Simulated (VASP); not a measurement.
All values below come from PBEsol GGA, VASP's PBE PAW potentials (set 64) (plane waves; VASP). For the alloy's cell: Run with 520 eV cut-off, 6×6×6 Γ-centred mesh, tetrahedra with Blöchl corrections, potentials Mg O Ca_sv.

```csv
end member,E (eV/atom),V (Å³/atom),gap (eV)
CaO (rock salt),-6.7056,13.62,3.53
MgO (rock salt),-6.2562,9.33,4.65
```

CaO is at its relaxed volume; MgO is held at a lattice constant of 4.21 Å, not relaxed.

An ordered cell with a fraction 0.75 of the second end member relaxes to

```yaml
crystal:
  lattice:
    - [4.39925, 0.00000, 0.00000]
    - [0.00000, 4.39925, 0.00000]
    - [0.00000, 0.00000, 4.39925]
  atoms:
    - { symbol: Mg, position: [0.00000, 0.00000, 0.00000] }
    - { symbol: Mg, position: [0.50000, 0.50000, 0.00000] }
    - { symbol: Mg, position: [0.50000, 0.00000, 0.50000] }
    - { symbol: O, position: [0.50000, 0.50000, 0.50000] }
    - { symbol: O, position: [0.00000, 0.00000, 0.50000] }
    - { symbol: O, position: [0.00000, 0.50000, 0.00000] }
    - { symbol: O, position: [0.50000, 0.00000, 0.00000] }
    - { symbol: Ca, position: [0.00000, 0.50000, 0.50000] }
```

Task: Estimate the mixing energy, the deviation from a linear volume and the gap.

Result: Its energy is -6.2302 eV/atom, so the mixing energy is 138 meV/atom. The volume of 10.64 Å³/atom lies +2.3 % from the linear mean of these end members, a figure that depends in part on the unrelaxed MgO volume. The gap is 3.48 eV against a linear mean of 4.37 eV, a bowing parameter of 4.7 eV for this ordering.
